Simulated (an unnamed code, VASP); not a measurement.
# GaP in two plane-wave programs

Wanted: the spread between two codes on one cell, functional and k mesh. The cell is taken from a series of VASP runs on this material, whose earlier steps may have relaxed, scaled or displaced it; both programs get it as it stands.

Calculated with the unnamed code; plane waves, with VASP 6.6.1 beside it; relaxation of cell and atoms at LDA.

## Step 1: The structure

It takes space group F-43m (No. 216, cubic). Conventional cell: a = 5.392 Å, b = 5.392 Å, c = 5.392 Å, α = 90.00°, β = 90.00°, γ = 90.00°. Ga has 4 P at 2.33 Å nearest. P has 4 Ga at 2.33 Å nearest. Farther neighbours are not listed.

Coordinates:

```xyz
2
Lattice="0.0000 2.6961 2.6961 2.6961 0.0000 2.6961 2.6961 2.6961 0.0000" Properties=species:S:1:pos:R:3 pbc="T T T"
Ga    0.0000    0.0000    0.0000
P     1.3481    1.3481    1.3481
```

## Step 2: VASP: relaxation of cell and atoms, LDA

The relaxed volume is the usual yardstick between codes: its relative difference is about their pressure difference at one cell divided by the bulk modulus.

Lines of VASP's logs that name or quote its potential files are left out.

Contents of INCAR:

```
SYSTEM = GaP
PREC = Accurate
ENCUT = 450
EDIFF = 1E-07
NELM = 120
ISMEAR = 0
SIGMA = 0.02
LREAL = .FALSE.
ALGO = Normal
GGA = CA
NBANDS = 15
LORBIT = 11
LWAVE = .FALSE.
LCHARG = .FALSE.
KPAR = 16
IBRION = 2
NSW = 40
ISIF = 3
EDIFFG = -0.005
POTIM = 0.4
```

Contents of POSCAR:

```
GaP
1.0
    0.0000000000      2.6961436778      2.6961436778
    2.6961436778      0.0000000000      2.6961436778
    2.6961436778      2.6961436778      0.0000000000
Ga P
1 1
Direct
    0.0000000000      0.0000000000      0.0000000000
    0.2500000000      0.2500000000      0.2500000000
```

Contents of KPOINTS:

```
Automatic mesh
0
Gamma
10 10 10
0 0 0
```

PAW data sets: Ga_d and P (LDA family, release 64).

Run with:

```
$ mpirun -np 16 vasp_std
```

Numbers of over 12 decimals in the logs are rounded to 6 here.

The log of the run:

```text
[banner, memory and clock lines left out]
running   16 mpi-ranks, on    1 nodes
 distrk:  each k-point on    1 cores,   16 groups
 distr:  one band on    1 cores,    1 groups

 POSCAR found type information on POSCAR GaP
 POSCAR found :  2 types and       2 ions
|                                                                             |
|           W    W    AA    RRRRR   N    N  II  N    N   GGGG   !!!           |
|           W    W   A  A   R    R  NN   N  II  NN   N  G    G  !!!           |
|           W    W  A    A  R    R  N N  N  II  N N  N  G       !!!           |
|           W WW W  AAAAAA  RRRRR   N  N N  II  N  N N  G  GGG   !            |
|           WW  WW  A    A  R   R   N   NN  II  N   NN  G    G                |
|           W    W  A    A  R    R  N    N  II  N    N   GGGG   !!!           |
|                                                                             |
|     For optimal performance we recommend to set                             |
|       NCORE = 2 up to number-of-cores-per-socket                            |
|     NCORE specifies how many cores store one orbital (NPAR=cpu/NCORE).      |
|     This setting can greatly improve the performance of VASP for DFT.       |
|     The default, NCORE=1 might be grossly inefficient on modern             |
|     multi-core architectures or massively parallel machines. Do your        |
|     Unfortunately you need to use the default for GW and RPA                |
|     calculations (for HF NCORE is supported but not extensively tested      |
|     yet).                                                                   |
|                                                                             |

 LDA part: xc-table for (Slater(with rela. corr.)+CA(PZ))
 , standard interpolation
 POSCAR, INCAR and KPOINTS ok, starting setup
 FFT: planning ... GRIDC
 FFT: planning ... GRID_SOFT
 FFT: planning ... GRID
 WAVECAR not read
 entering main loop
       N       E                     dE             d eps       ncg     rms          rms(c)
DAV:   1     0.786215732760E+02    0.78622E+02   -0.84974E+03  1418   0.160E+03
DAV:   2    -0.460074856391E+01   -0.83222E+02   -0.79840E+02  1592   0.311E+02
DAV:   3    -0.106835579561E+02   -0.60828E+01   -0.60583E+01  1809   0.682E+01
DAV:   4    -0.107835863169E+02   -0.10003E+00   -0.10000E+00  1678   0.948E+00
DAV:   5    -0.107857670221E+02   -0.21807E-02   -0.21805E-02  1881   0.124E+00    0.449E+00
DAV:   6    -0.105077709242E+02    0.27800E+00   -0.38665E-01  2170   0.113E+01    0.290E+00
DAV:   7    -0.104573047015E+02    0.50466E-01   -0.93457E-02  1823   0.224E+00    0.107E+00
DAV:   8    -0.104526791611E+02    0.46255E-02   -0.12302E-02  1803   0.129E+00    0.210E-01
DAV:   9    -0.104526412634E+02    0.37898E-04   -0.10431E-03  2072   0.422E-01    0.631E-02
DAV:  10    -0.104526386225E+02    0.26409E-05   -0.52882E-05  2168   0.897E-02    0.248E-02
DAV:  11    -0.104526447173E+02   -0.60948E-05   -0.89449E-06  1772   0.444E-02    0.752E-03
DAV:  12    -0.104526445111E+02    0.20614E-06   -0.51933E-07  1747   0.794E-03    0.506E-03
DAV:  13    -0.104526444864E+02    0.24771E-07   -0.21150E-07  1633   0.470E-03
   1 F= -.10452644E+02 E0= -.10452644E+02  d E =-.104526E+02
 curvature:   0.00 expect dE= 0.000E+00 dE for cont linesearch  0.000E+00
 trial: gam= 0.00000 g(F)=  0.246E-46 g(S)=  0.108E-06 ort = 0.000E+00 (trialstep = 0.100E+01)
 search vector abs. value=  0.108E-06
 reached required accuracy - stopping structural energy minimisation
```

From OUTCAR (step 2):

```text
ion  position               nearest neighbor table
   1  0.000  0.000  0.000-   2 2.33   2 2.33   2 2.33   2 2.33
   2  0.250  0.250  0.250-   1 2.33   1 2.33   1 2.33   1 2.33

  LATTYP: Found a face centered cubic cell.
 ALAT       =     5.3922873556

 Subroutine GETGRP returns: Found 24 space group operations
 (whereof 24 operations were pure point group operations)

The static configuration has the point symmetry T_d .

 Found     47 irreducible k-points:

   k-points           NKPTS =     47   k-points in BZ     NKDIM =     47   number of bands    NBANDS=     15

   dimension x,y,z NGX =    28 NGY =   28 NGZ =   28
   dimension x,y,z NGXF=    56 NGYF=   56 NGZF=   56

   ENCUT  =  450.0 eV  33.07 Ry    5.75 a.u.   6.60  6.60  6.60*2*pi/ulx,y,z

   NELECT =      18.0000    total number of electrons

 k-points in reciprocal lattice and weights: Automatic mesh
   0.00000000  0.00000000  0.00000000       0.001
   0.10000000  0.00000000  0.00000000       0.008
   0.20000000  0.00000000  0.00000000       0.008
   0.30000000  0.00000000  0.00000000       0.008
   0.40000000  0.00000000  0.00000000       0.008
   0.50000000  0.00000000  0.00000000       0.004
   0.10000000  0.10000000  0.00000000       0.006
   0.20000000  0.10000000  0.00000000       0.024
   0.30000000  0.10000000  0.00000000       0.024
[...]
-0.30000000  0.40000000  0.20000000       0.024
  -0.30000000  0.50000000  0.20000000       0.012

 average (electrostatic) potential at core
       1 -66.2669       2 -84.3155

 E-fermi :   4.9467

 k-point     1 :       0.0000    0.0000    0.0000
  band No.  band energies     occupation
    ...
      5      -9.8142      2.00000
      6      -7.9145      2.00000
      7       4.8415      2.00000
      8       4.8415      2.00000
      9       4.8415      2.00000
     10       6.7470      0.00000
     11       8.6259      0.00000
     12       8.6259      0.00000
     13       8.6259      0.00000
     14      13.4808      0.00000
    ...

 k-point     2 :       0.1000    0.0000    0.0000
  band No.  band energies     occupation
    ...
      5      -9.8143      2.00000
      6      -7.7789      2.00000
      7       3.6236      2.00000
      8       4.6757      2.00000
      9       4.6757      2.00000
     10       7.2841      0.00000
     11       8.8758      0.00000
     12       8.8758      0.00000
     13       8.9869      0.00000
     14      14.1652      0.00000
    ...

 k-point     3 :       0.2000    0.0000    0.0000
  band No.  band energies     occupation
    ...
      5      -9.8138      2.00000
      6      -7.3851      2.00000
      7       1.7544      2.00000
      8       4.3207      2.00000
      9       4.3207      2.00000
     10       7.1397      0.00000
     11       9.3525      0.00000
     12       9.3525      0.00000
     13      10.3834      0.00000
     14      13.7184      0.00000
    ...

  Total       -0.0013632     -0.0013632     -0.0013632     -0.0000000      0.0000000      0.0000000
  in kB       -0.0557201     -0.0557201     -0.0557201     -0.0000000      0.0000000      0.0000000
  external PRESSURE =      -0.0557201 kB  Pullay stress =       0.0000000 kB

  energy-cutoff  :      450.00
  volume of cell :       39.20
      direct lattice vectors                 reciprocal lattice vectors
     0.000000000  2.696143678  2.696143678    -0.185450057  0.185450057  0.185450057
     2.696143678  0.000000000  2.696143678     0.185450057 -0.185450057  0.185450057
     2.696143678  2.696143678  0.000000000     0.185450057  0.185450057 -0.185450057

 POSITION                                       TOTAL-FORCE (eV/Angst)
 -----------------------------------------------------------------------------------
      0.00000      0.00000      0.00000        -0.000000     -0.000000     -0.000000
      1.34807      1.34807      1.34807         0.000000      0.000000      0.000000
 -----------------------------------------------------------------------------------
    total drift:                                0.000000      0.000000      0.000000

  FREE ENERGIE OF THE ION-ELECTRON SYSTEM (eV)
  ---------------------------------------------------
  free  energy   TOTEN  =       -10.4526444864 eV

  energy  without entropy=      -10.4526444864  energy(sigma->0) =      -10.45264449

 reached required accuracy - stopping structural energy minimisation

 total charge
# of ion       s       p       d       tot
------------------------------------------
    1        0.878   0.895  10.018  11.790
    2        1.023   1.533   0.000   2.556
--------------------------------------------------
tot          1.901   2.428  10.018  14.347

[... 3 further parts left out ...]
```

CONTCAR:

```
GaP
   1.00000000000000
     0.0000000000000000    2.6961436777999999    2.6961436777999999
     2.6961436777999999    0.0000000000000000    2.6961436777999999
     2.6961436777999999    2.6961436777999999    0.0000000000000000
  Ga              P
     1     1
Direct
     0.0000000000000000    0.0000000000000000    0.0000000000000000
     0.2500000000000000    0.2500000000000000    0.2500000000000000
```

## Step 3: unnamed code: relaxation of cell and atoms, LDA

The unnamed code runs on its default PAW (the set named soft_2) files.

The same cell, functional (in two slightly different forms), mesh and smearing now go to the unnamed code, which takes its cutoff from its data sets.

Contents of input.yaml:

```yaml
crystal:
  lattice:
    - [0.0, 2.6961436778, 2.6961436778]
    - [2.6961436778, 0.0, 2.6961436778]
    - [2.6961436778, 2.6961436778, 0.0]
  atoms:
    - { symbol: Ga, position: [0.0, 0.0, 0.0] }
    - { symbol: P, position: [0.25, 0.25, 0.25] }
hamiltonian:
  xc: lda
  pseudopotentials: { kind: paw }
kpoints:
  mp_grid: { grid: [10, 10, 10] }
scf:
  occupations: { method: gaussian, width: 0.02 }
relax:
  f_tol: 0.01
  max_steps: 60
  cell: { stress_tol: 0.05 }
output:
  forces: true
  stress: true
```

Run with:

```
$ dft run input.yaml --threads 4 --pin off --max-ram 9216MiB --backend cpu --events-out ev --progress --plain --runs-dir out
```

The log of the run:

```text
Engine: dft, aarch64-unknown-linux-gnu
Pseudopotentials: kind: paw
Pseudopotential: Ga, paw, valence charge 13, recommended cutoff 420 eV (normal), Ga.paw
Pseudopotential: P, paw, valence charge 5, recommended cutoff 420 eV (normal), P.paw
Functional definition: SPW92
  exchange = slater_x
  correlation = pw_c
Crystal: 2 atoms, lattice volume = 39.198 Å³
Basis set: ecut = 420 eV, 749 PW (Γ)
Bands: 13, of which v1, the nominal top of the filled ones, is band 9 counted from 1 (8 counted from 0)
Symmetry: 24 space group operations
Space group: F-43m (ITA 216), of the structure as read, at distance tolerance 3.4e-5 Å
k-points: 47 of 1000 (time reversal used)
Non-local potential: Ga, projectors of the file, l = 0: 2, l = 1: 2, l = 2: 3, l = 3: 1
Non-local potential: P, projectors of the file, l = 0: 2, l = 1: 2, l = 2: 2
PAW form: soft (Blöchl's): semilocal exchange-correlation on the pseudo side does not see the compensation charge
PAW frozen core: Ga, regenerated for the run's functional, and the local potential with it (the file was generated under x = pbe(κ = 0.804, μ = 0.219515), c = pbe(β = 0.066725))
PAW frozen core: P, regenerated for the run's functional, and the local potential with it (the file was generated under x = pbe(κ = 0.804, μ = 0.219515), c = pbe(β = 0.066725))
PAW one-centre angular grid: Ga, 590 points (default); XC on 64 Gauss nodes
PAW one-centre angular grid: P, 110 points (default); XC on 64 Gauss nodes
Initial density: superposition of atomic densities (neutral atoms: chi_scale 0, normalization atom), corrected by the library's trained network
Initial wavefunctions: pseudopotential atomic-orbital guess
Functional: x = slater, c = lda
SCF iter   1: F=—  HF=-4433.774011 eV  |F-HF|=—  |Δ(HF+E_count)|=         —  Δρ=6.47e-3  dr2=1.61e-2  ethr=1.77e-3  ⟨swp⟩=6.4  Hψ=4172  notcnv=0
preconditioner: auto → none  [insulator: Δε(μ)=1.345 eV  Ē_g=15.642 eV  σ=0.020 eV  W_gap=1.00  n_scr=14 (ndim 8)  ℏωp=25.2 eV  f_vac=0.009  D(μ)=0.00/eV (n_scr^D=0)  ε∞_Penn≈3.6]
SCF iter   2: F=—  HF=-4433.768391 eV  |F-HF|=—  |Δ(HF+E_count)|=   5.62e-3  Δρ=3.06e-3  dr2=1.56e-3  ethr=8.96e-5  ⟨swp⟩=3.1  Hψ=1357  notcnv=0
SCF iter   3: F=—  HF=-4433.768002 eV  |F-HF|=—  |Δ(HF+E_count)|=   3.88e-4  Δρ=9.70e-4  dr2=2.69e-4  ethr=8.64e-6  ⟨swp⟩=2.0  Hψ=1219  notcnv=0
SCF iter   4: F=—  HF=-4433.767906 eV  |F-HF|=—  |Δ(HF+E_count)|=   9.65e-5  Δρ=3.76e-4  dr2=2.42e-5  ethr=1.49e-6  ⟨swp⟩=2.0  Hψ=1137  notcnv=0
SCF iter   5: F=—  HF=-4433.767901 eV  |F-HF|=—  |Δ(HF+E_count)|=   4.66e-6  Δρ=2.01e-5  dr2=9.74e-8  ethr=1.35e-7  ⟨swp⟩=3.0  Hψ=1124  notcnv=0
SCF iter   6: F=-4433.767901 eV  HF=-4433.767901 eV  |F-HF|=4.07e-9  |Δ(HF+E_count)|=   7.99e-9  Δρ=3.98e-6  dr2=4.23e-9  ethr=5.41e-10  ⟨swp⟩=3.0  Hψ=2329  notcnv=0
SCF 1 converged in 6 iterations: F = -4433.767901 eV  dr2 = 4.23e-9
  greatest PAW one-centre occupation: 0.994 electrons in one spin orbital (limit 2), on the Ga atom at site 0 (counted from 0), in its partial waves of l = 2
relax step   1: F+E_penalty+E_count = -4433.76790125 eV  Δ(F+E_penalty+E_count) = +0.000e0 eV  max|allowed force component| = 2.498e-16 eV/Å  Δτ_max = 0.0000 Å  P = -0.053 GPa  Ω = 39.198 Å³  (6 SCF iters, dr2 threshold 1.00e-7 eV, accepted)
[...]
relax step   2: F+E_penalty+E_count = -4433.76790938 eV  Δ(F+E_penalty+E_count) = -8.135e-6 eV  max|allowed force component| = 6.129e-17 eV/Å  Δτ_max = 0.0000 Å  P = -0.017 GPa  Ω = 39.182 Å³  energy of the carried Pulay correction = +4.726e-6 eV  (3 SCF iters, dr2 threshold 6.98e-9 eV, accepted)
[...]
relax step   3: F+E_penalty+E_count = -4433.76790939 eV  Δ(F+E_penalty+E_count) = -1.713e-9 eV  max|allowed force component| = 4.163e-17 eV/Å  Δτ_max = 0.0000 Å  P = -0.017 GPa  Ω = 39.182 Å³  stress off target by 1.68e-2 GPa  SCF on the basis re-selected at this cell (its energy is not comparable with the rows above)  (4 SCF iters)
basis re-selected at this cell: Δ(F+E_penalty+E_count) = -1.713e-9 eV, ΔP = -0.000 GPa vs the last step (what re-selecting the basis moved, of the pressure what is left beyond the Pulay correction that the steps carried, after the strain that the cell walked since its last selection, with what the two solves' SCF thresholds leave and, on support functions, any second-order correction that the steps lacked; it is no m [...]
SCF converged after 4 iterations
Free energy (F): -4433.767909 eV
Harris-Foulkes:  -4433.767909 eV  (|F-HF|=9.09e-12)
Internal energy: -4433.767909 eV  (E = F + TS)
E sigma→0 (E₀):  -4433.767909 eV
Fermi energy:    7.958059 eV
--- Per-component energies (eV) ---
  E_band       = -58.397081
  E_kinetic    = 187.677120
  E_local      = -2183.963125  (includes V_loc(G=0)·N_el)
  E_nonlocal   = 462.035333
  E_hartree    = 1009.051496
  E_xc         = -130.658575
  E_vxc        = -120.344776  (∫ρ·V_xc dr)
  E_paw        = -2452.762577  (= ΣΔE_a)
  E_vpaw       = -421.904650  (= ΣTr[D̂ρ^β])
  E_aug_tail   = -0.000127  (compensation charges beyond the density's cutoff)
  E_ewald      = -1326.993286
  E_core_change = 1.845831  (= ΣΔE_core)
  E_smearing   = -0.000000  (= −TS)
  E_closure    = 0.000000  (closes the sum)
  Σ components = -4433.767909   (vs F -4433.767909, Δ=0.00e0)
--- Forces (eV/Å), atoms counted from 1 ---
  atom   1  Ga     0.00000000    -0.00000000    -0.00000000
  atom   2  P     -0.00000000     0.00000000     0.00000000
  max |Σ_I F_I| component: 4.63e-17 eV/Å
--- Stress (GPa, compression-positive) ---
       -0.016790       0.000000      -0.000000
       -0.000000      -0.016790       0.000000
       -0.000000       0.000000      -0.016790
  P = ⅓ Tr σ = -0.0168 GPa (-0.168 kbar)
--- Relaxed structure (2 steps of the walk, 2 accepted, 1 SCFs on fresh bases) ---
  F+E_penalty+E_count = -4433.76790939 eV   max|allowed force component| = 4.163e-17 eV/Å   (the final SCF, on the basis selected at the relaxed cell)
  cell:  # Å, volume = 39.1818 Å³
    - [0, 2.695783, 2.695783]
    - [2.695783, 0, 2.695783]
    - [2.695783, 2.695783, 0]
  atoms:
    - { symbol: Ga, position: [0, 0, 0] }
    - { symbol: P, position: [0.250000, 0.250000, 0.250000] }
```

The job ended after 1.9 s (4 threads of Arm Neoverse V1, shared host; peak memory 0.33 GiB).

## Step 4: Comparison

Known differences besides the potentials themselves: the two LDA forms differ slightly; both relaxations stop at a tolerance, which leaves soft axes loose, and VASP keeps its plane-wave basis; the cutoff is 420 eV in the unnamed code and 450 eV in VASP; VASP's log shows a relativistic correction to its local exchange, the unnamed code's none; the unnamed code adds a Pulay correction to the stress that steers its cell, VASP none. Total energies have different zeros and are not compared.

Compared:

```csv
quantity,unnamed code,VASP,difference
volume (Å³),39.18,39.20,-0.04 %
"edge a after relaxation, in the typed setting (Å)",3.812,3.813,-0.01 %
```

The walks stopped with -0.02 GPa left in the unnamed code and -0.01 GPa in VASP; each walk ends within a tolerance, so the volume difference is uncertain by about these residues over the bulk modulus, most in soft cells.

## Step 5: What came out

```json
{
 "difference in volume (relaxation of cell and atoms, LDA)": "-0.040 %"
}
```

In words: The difference in volume is -0.040 % (relaxation of cell and atoms, LDA), within the 1.2 % picked in this series as the mark of a large difference, as far as the stopping tolerances let one tell. Such differences can come from data sets, numerical settings and the points named under the comparisons, not from the functional's error against experiment.

[Lines on the potential files, build, host, timing and source positions are cut from VASP's logs without a mark.]

[Logs are printed without paths, hosts, clocks, repeated set-up lines and the standing remarks that a program may print on its own settings, such as how far it seeks lower states.]

[Hosts, paths, dates, database ids (printed as entryN), source tags and the programs' standing remarks are cut or masked in the printed files.]
